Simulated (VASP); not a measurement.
These are vdW-DF2, VASP's PBE PAW potentials (set 64) (plane waves; VASP) values and carry that method's errors.

VASP ran on this input.

KPOINTS:
```
Automatic
0
G
  15 15 15
0 0 0
```

File POSCAR:
```
VN
1
    0.0000000000     2.0806943630     2.0806943630
    2.0806943630     0.0000000000     2.0806943630
    2.0806943630     2.0806943630     0.0000000000
V N
1 1
Direct
  0.0000000000   0.0000000000   0.0000000000
  0.5000000000   0.5000000000   0.5000000000
```

### INCAR
```
SYSTEM=VN
PREC=Accurate; ENCUT=520; LREAL=.FALSE.
LASPH=.TRUE.
EDIFF=1E-7; NELM=100; ALGO=Normal
LMAXMIX=4
ISMEAR=1; SIGMA=0.1
GGA=ML; LUSE_VDW=.TRUE.; AGGAC=0.0
ZAB_VDW=-1.8867
ISIF=2
LWAVE=.FALSE.; LCHARG=.FALSE.
```

POTCAR, in this order: V_sv N (PBE.64 set). Program: vasp_std.

**Question.** Predict the energy per atom (σ→0), pressure, band gap (on the k-mesh).

**Answer.** 
```json
{
 "energy per atom (σ→0)": "-6.844 eV/atom",
 "band gap (on the k-mesh)": "none (metal, semimetal or under 0.01 eV)",
 "pressure": "8.88 GPa"
}
```

**OSZICAR**
```
...
DAV:  11    -0.136896288133E+02   -0.78256E-03   -0.16023E-03  3285   0.478E-01    0.313E-01
DAV:  12    -0.136891689641E+02    0.45985E-03   -0.27498E-03  3575   0.761E-01    0.681E-02
DAV:  13    -0.136891045735E+02    0.64391E-04   -0.22700E-04  3230   0.206E-01    0.214E-02
DAV:  14    -0.136891070103E+02   -0.24369E-05   -0.19967E-05  3150   0.406E-02    0.860E-03
DAV:  15    -0.136891080661E+02   -0.10557E-05   -0.35539E-06  3225   0.232E-02    0.518E-03
DAV:  16    -0.136891076684E+02    0.39767E-06   -0.67295E-07  3223   0.119E-02    0.167E-03
DAV:  17    -0.136891077239E+02   -0.55460E-07   -0.96009E-08  1590   0.363E-03
   1 F= -.13689108E+02 E0= -.13688780E+02  d E =-.983790E-03
```

The compound is VN in the rock salt structure, which distorts at low temperature. This cell is one point of a volume scan, at 0.97 of the reference volume. The run is not spin-polarised, so no magnetic state was tried. VASP warned that the highest band is occupied, so more bands are needed.
